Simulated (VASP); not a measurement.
Computed with PBE GGA, VASP's PBE PAW potentials (set 64) (plane waves; VASP).

The input files of a VASP run:

POSCAR:
```
Tl
1
    1.7916703809    -3.1032642442    -0.0000000000
    1.7916703809     3.1032642442     0.0000000000
    0.0000000000    -0.0000000000     5.6389733428
Tl
2
Direct
  0.3333330000   0.6666670000   0.2500000000
  0.6666670000   0.3333330000   0.7500000000
```

File KPOINTS:
```
k-points along high-symmetry lines
10
Line-mode
Reciprocal
  0.000000   0.000000   0.000000 ! GAMMA
 -0.000000   0.500000   0.000000 ! M

 -0.000000   0.500000   0.000000 ! M
 -0.333333   0.666667   0.000000 ! K

 -0.333333   0.666667   0.000000 ! K
  0.000000   0.000000   0.000000 ! GAMMA

  0.000000   0.000000   0.000000 ! GAMMA
  0.000000   0.000000   0.500000 ! A

  0.000000   0.000000   0.500000 ! A
 -0.000000   0.500000   0.500000 ! L

 -0.000000   0.500000   0.500000 ! L
 -0.333333   0.666667   0.500000 ! H

 -0.333333   0.666667   0.500000 ! H
  0.000000   0.000000   0.500000 ! A

 -0.000000   0.500000   0.500000 ! L
 -0.000000   0.500000   0.000000 ! M

 -0.333333   0.666667   0.500000 ! H
 -0.333333   0.666667   0.000000 ! K
```

### INCAR
```
SYSTEM = Tl
PREC = Accurate
ENCUT = 400
EDIFF = 1E-7
NELM = 100
ALGO = Normal
LREAL = .FALSE.
LASPH = .TRUE.
ISMEAR = 0
SIGMA = 0.05
GGA = PE
LMAXMIX = 4
LWAVE = .FALSE.
LCHARG = .FALSE.
LORBIT = 11
ICHARG = 11
```

POTCAR, in this order: Tl_d (PBE.64 set). Program: vasp_std. Read from the step before: CHGCAR.

What VASP printed:

OSZICAR:
```
       N       E                     dE             d eps       ncg     rms          rms(c)
DAV:   1     0.106689284413E+03    0.10669E+03   -0.12557E+04  3132   0.116E+03
DAV:   2    -0.335046242535E+01   -0.11004E+03   -0.10850E+03  3249   0.256E+02
DAV:   3    -0.509305511771E+01   -0.17426E+01   -0.17264E+01  3757   0.288E+01
DAV:   4    -0.510332796970E+01   -0.10273E-01   -0.10272E-01  3421   0.226E+00
DAV:   5    -0.510345214859E+01   -0.12418E-03   -0.12418E-03  3581   0.252E-01
DAV:   6    -0.510345436075E+01   -0.22122E-05   -0.22127E-05  3549   0.319E-02
DAV:   7    -0.510345441470E+01   -0.53949E-07   -0.53917E-07  3456   0.488E-03
   1 F= -.51034544E+01 E0= -.51030725E+01  d E =-.763841E-03
```

File OUTCAR:
```
 val. band max:        5.1325736550   @ k =  -0.2593   0.5185   0.5000

 cond. band min:       5.1745488395   @ k =  -0.3333   0.6667   0.3333



 k-point     1 :       0.0000    0.0000    0.0000
  band No.  band energies     occupation
      1      -5.9780      2.00000
      2      -5.8096      2.00000
      3      -5.8071      2.00000
      4      -5.8071      2.00000
      5      -5.7642      2.00000
      6      -5.7642      2.00000
      7      -5.7328      2.00000
      8      -5.7328      2.00000
      9      -5.4471      2.00000
     10      -5.4471      2.00000
     11      -3.7972      2.00000
     12       0.6386      2.00000
     13       3.2237      2.00000
     14      12.8556      0.00000
     15      12.8556      0.00000
     16      14.7868      0.00000
     17      14.7868      0.00000

 k-point     2 :       0.0000    0.0556    0.0000
  band No.  band energies     occupation
      1      -5.9706      2.00000
      2      -5.8309      2.00000
      3      -5.7970      2.00000
      4      -5.7836      2.00000
      5      -5.7640      2.00000
      6      -5.7547      2.00000
      7      -5.7383      2.00000
      8      -5.7377      2.00000
      9      -5.4564      2.00000
     10      -5.4449      2.00000
     11      -3.7445      2.00000
     12       0.6728      2.00000
     13       3.2907      2.00000
     14      12.1628      0.00000
     15      12.5927      0.00000
     16      14.2345      0.00000
     17      14.9450      0.00000

 k-point     3 :       0.0000    0.1111    0.0000
  band No.  band energies     occupation
      1      -5.9552      2.00000
      2      -5.8488      2.00000
      3      -5.7679      2.00000
      4      -5.7675      2.00000
      5      -5.7546      2.00000
      6      -5.7511      2.00000
      7      -5.7503      2.00000
      8      -5.7270      2.00000
      9      -5.4822      2.00000
     10      -5.4391      2.00000
     11      -3.5853      2.00000
     12       0.7754      2.00000
...
```

The density is held fixed in this step, so its total energy and stress have no physical meaning. Unless said otherwise, spin-orbit coupling is left out, though it shifts the bands of the heavy elements here.

The crystal is Tl in the hcp structure, a metal. The "val. band max" and "cond. band min" lines give only the highest filled and lowest empty levels on this k-path, so their difference is no band gap. It was relaxed first, which changed the volume by +10 %.
